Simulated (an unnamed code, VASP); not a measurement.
One calculation of GaWS2N (an interface model), two programs

```
CELL_PARAMETERS angstrom
3.15127 0.00000 0.00000
-1.57563 2.72908 0.00000
0.00000 0.00000 21.34000
ATOMIC_POSITIONS crystal
S 0.66667 0.33333 0.35608
S 0.66667 0.33333 0.50251
W 0.33333 0.66667 0.42925
Ga 0.00000 0.00000 0.64136
N 0.33333 0.66667 0.64297
```

Alike in both runs: functional PBEsol; dispersion D3(BJ); k mesh 12 × 12 × 1; occupations gaussian, width 0.04 eV; no spin polarisation.

The unnamed code relaxed the structure, and its values are those at the end. VASP's run is a single point on that final structure, the one shown.

|  | VASP | unnamed code |
| --- | --- | --- |
| version | VASP 6.6.1 | unnamed code |
| potentials or method | VASP PAW PBE potentials, release 64 (S, W_sv, Ga_d, N) | scalar-relativistic, plane waves, PAW |
| plane-wave cutoff (eV) | 520 | 420 |
| valence electrons in the cell | 44 | 44 |

The unnamed code gave:

* gap on the k mesh at the Fermi level (eV): 1.73
* least direct gap on the mesh (eV): 1.73
* rms of the force components (eV/Å): 0.000

Task: Estimate VASP's values.

Result: gap on the k mesh at the Fermi level (eV): 1.75; least direct gap on the mesh (eV): 1.75; rms of the force components (eV/Å): 0.008.

The unnamed code warned: «structure_snapped_to_symmetry».

Caveats: the PAW data sets were made with another functional, which shifts forces and pressure a little (VASP); spin-orbit coupling is left out, which moves the levels of the heavy elements. A hybrid or GW would open this gap; PBEsol tends to underestimate it.

Time and hardware:

|  | unnamed code | VASP |
| --- | --- | --- |
| wall time | 12 s | not given |
| run on | 2 threads | 1 core |
| processor | AMD EPYC 9R45 (Zen 5) | Intel Xeon Platinum 8488C (Sapphire Rapids) |
| launch command | `dft run input.yaml --threads 2 --pin off --max-ram 5120MiB --backend cpu --events-out ev --progress --plain --runs-dir out` | `mpirun -np 1 vasp_std > vasp.out` |

Each time is that of a single run on a host shared with other jobs, which can slow it. The unnamed code's time covers its whole relaxation, of 6 steps. The unnamed code was a development build. These times show the scale of the cost.
